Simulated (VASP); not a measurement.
Consider the following.

```xyz
72
Lattice="9.6520 0.0000 0.0000 0.0000 9.6570 0.0000 0.0000 0.0000 9.7083" Properties=species:S:1:pos:R:3 pbc="T T T"
Sn     2.4130     2.4142     1.6180
Sn     0.0000     0.0000     0.0000
Sn     2.4130     2.4142     4.8541
Sn     0.0000     0.0000     3.2361
Sn     2.4130     2.4142     8.0902
Sn     0.0000     0.0000     6.4722
Sn     2.4130     7.2427     1.6180
Sn     0.0000     4.8285     0.0000
Sn     2.3925     7.2253     4.8316
Sn     0.0000     4.8285     3.2361
Sn     3.7911     5.6921     4.8780
Sn     2.4130     7.2427     8.0902
Sn     0.0000     4.8285     6.4722
Sn     7.2390     2.4142     1.6180
Sn     4.8260     0.0000     0.0000
Sn     7.2390     2.4142     4.8541
Sn     4.8260     0.0000     3.2361
Sn     7.2390     2.4142     8.0902
Sn     4.8260     0.0000     6.4722
Sn     7.2390     7.2427     1.6180
Sn     4.8260     4.8285     0.0000
Sn     7.2390     7.2427     4.8541
Sn     4.8173     4.8463     3.2686
Sn     7.2390     7.2427     8.0902
Sn     4.8531     4.7864     6.5186
O      1.4085     1.5501     0.0000
O      3.4175     3.2784     0.0000
O      3.8215     0.8641     1.6180
O      1.0045     3.9644     1.6180
O      1.4085     1.5501     3.2361
O      3.3721     3.2726     3.2562
O      3.8215     0.8641     4.8541
O      1.0045     3.9644     4.8541
O      1.4085     1.5501     6.4722
O      3.4473     3.2607     6.4599
O      3.8215     0.8641     8.0902
O      1.0045     3.9644     8.0902
O      1.4085     6.3786     0.0000
O      3.4175     8.1069     0.0000
O      3.8215     5.6926     1.6180
O      1.0045     8.7929     1.6180
O      1.4411     6.4118     3.2259
O      3.4039     8.0741     3.1992
O      1.0045     8.7929     4.8541
O      1.4234     6.3429     6.4693
O      3.3900     8.1131     6.4979
O      3.8215     5.6926     8.0902
O      1.0045     8.7929     8.0902
O      6.2345     1.5501     0.0000
O      8.2435     3.2784     0.0000
O      8.6475     0.8641     1.6180
O      5.8305     3.9644     1.6180
O      6.2345     1.5501     3.2361
O      8.2435     3.2784     3.2361
O      8.6475     0.8641     4.8541
O      5.8085     3.9748     4.8476
O      6.2345     1.5501     6.4722
O      8.2435     3.2784     6.4722
O      8.6475     0.8641     8.0902
O      5.8305     3.9644     8.0902
O      6.2345     6.3786     0.0000
O      8.2435     8.1069     0.0000
O      8.6475     5.6926     1.6180
O      5.8305     8.7929     1.6180
O      6.1904     6.3368     3.1903
O      8.2435     8.1069     3.2361
O      8.6475     5.6926     4.8541
O      5.8305     8.7929     4.8541
O      6.1902     6.4131     6.5112
O      8.2435     8.1069     6.4722
O      8.6475     5.6926     8.0902
O      5.8305     8.7929     8.0902
```

Method: PBE GGA, VASP's PBE PAW potentials (set 64) (plane waves; VASP). Numerical set-up: PREC = Normal, LREAL = Auto, ISYM = 0, EDIFF = 1E-5, 400 eV cut-off, 1×1×1 Γ-centred mesh, Gaussian smearing of 0.050 eV, potentials Sn O.

The supercell is sampled at Γ alone, which is coarse: total energies, pressure and levels can be off, energies of defects by several tenths of an eV.

### Question
The ions are relaxed. Give the cell that the relaxation ends in.

### Answer

```xyz
72
Lattice="9.6520 0.0000 0.0000 0.0000 9.6570 0.0000 0.0000 0.0000 9.7083" Properties=species:S:1:pos:R:3 pbc="T T T"
Sn     2.4055     2.3907     1.6074
Sn     0.0360     9.5816     0.0011
Sn     2.3889     2.3053     4.8553
Sn     9.5627     0.0090     3.2040
Sn     2.4076     2.3929     8.1026
Sn     9.5630     0.0108     6.5072
Sn     2.4139     7.2134     1.5962
Sn     0.0265     4.7929     9.7082
Sn     2.7360     8.3106     4.8561
Sn     9.5812     4.8333     3.1781
Sn     2.6427     5.6726     4.8533
Sn     2.4120     7.2120     8.1136
Sn     9.5813     4.8340     6.5300
Sn     7.2818     2.3925     1.5798
Sn     4.8135     0.0135     0.0009
Sn     7.3023     2.4361     4.8555
Sn     4.9857     0.0438     3.1420
Sn     7.2811     2.3920     8.1291
Sn     4.9845     0.0445     6.5671
Sn     7.2315     7.2244     1.5975
Sn     4.8015     4.8226     0.0002
Sn     7.2316     7.2251     4.8549
Sn     4.9424     4.6994     3.1691
Sn     7.2327     7.2251     8.1119
Sn     4.9436     4.7005     6.5402
O      1.5209     1.3947     0.0005
O      3.3013     3.3859     0.0021
O      3.9913     1.0501     1.6023
O      0.9058     3.8277     1.6251
O      1.4435     1.4528     3.2337
O      3.3816     3.2728     3.2725
O      3.7233     0.6483     4.8560
O      1.1221     4.0546     4.8536
O      1.4440     1.4552     6.4772
O      3.3834     3.2741     6.4374
O      3.9932     1.0526     8.1078
O      0.9073     3.8300     8.0835
O      1.4927     6.2611     0.0017
O      3.3632     8.1570     0.0000
O      3.8929     5.7122     1.6568
O      0.9096     8.6592     1.6565
O      1.4739     6.1828     3.1540
O      3.4563     8.3553     2.9332
O      0.7999     8.8051     4.8556
O      1.4744     6.1856     6.5516
O      3.4549     8.3555     6.7789
O      3.8905     5.7107     8.0523
O      0.9078     8.6584     8.0547
O      6.3322     1.4621     0.0007
O      8.2141     3.3409     0.0001
O      8.7210     0.9185     1.5829
O      5.8128     3.8564     1.5618
O      6.3252     1.5478     3.2536
O      8.2085     3.3276     3.2286
O      8.6730     0.9391     4.8550
O      5.8247     3.8925     4.8552
O      6.3255     1.5471     6.4559
O      8.2114     3.3263     6.4809
O      8.7228     0.9206     8.1285
O      5.8165     3.8604     8.1472
O      6.2517     6.3099     0.0003
O      8.2197     8.1176     0.0013
O      8.6748     5.7389     1.5850
O      5.8695     8.7690     1.5592
O      6.2612     6.2976     3.2480
O      8.1317     8.1634     3.2369
O      8.6973     5.7193     4.8538
O      5.7178     8.6984     4.8553
O      6.2604     6.2997     6.4620
O      8.1322     8.1637     6.4724
O      8.6747     5.7384     8.1230
O      5.8703     8.7706     8.1506
```

### Question
How much energy does the relaxation gain?

### Answer
The energy (σ→0) changes by -195.6 meV/atom, in 60 ionic steps.

The cell is a supercell with a defect, built from a database entry that may be metastable or hypothetical: Sn_O. The run is not spin-polarised, so no state with unpaired spins was tried.
